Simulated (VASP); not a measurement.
VO (relaxed from the zinc blende structure, space group F-43m): computed properties

All values below come from LDA (Ceperley-Alder, Perdew-Zunger), VASP's LDA PAW potentials (set 64) (plane waves; VASP).

```yaml
space_group: F-43m (216)
cell: a = 4.398 Å, b = 4.398 Å, c = 4.398 Å, α = 90.00°, β = 90.00°, γ = 90.00°
volume_per_atom: 10.63 Å³/atom
band gap (over mesh and band path): none (metal, semimetal or under 0.01 eV)
density: 5.23 g/cm³
```

```xyz
2
Lattice="0.0000 2.1990 2.1990 2.1990 0.0000 2.1990 2.1990 2.1990 0.0000" Properties=species:S:1:pos:R:3 pbc="T T T"
V      0.0000     0.0000     0.0000
O      1.0995     1.0995     1.0995
```

The structure was generated: VO was put into the zinc blende type (F-43m), which need not be its known phase. It was relaxed first, which changed the volume by -34 %. Symmetry was kept, so distortions that lower it aren't found. No magnetic moments were set, so magnetic states, which could change the volume and the metallic character, weren't explored.
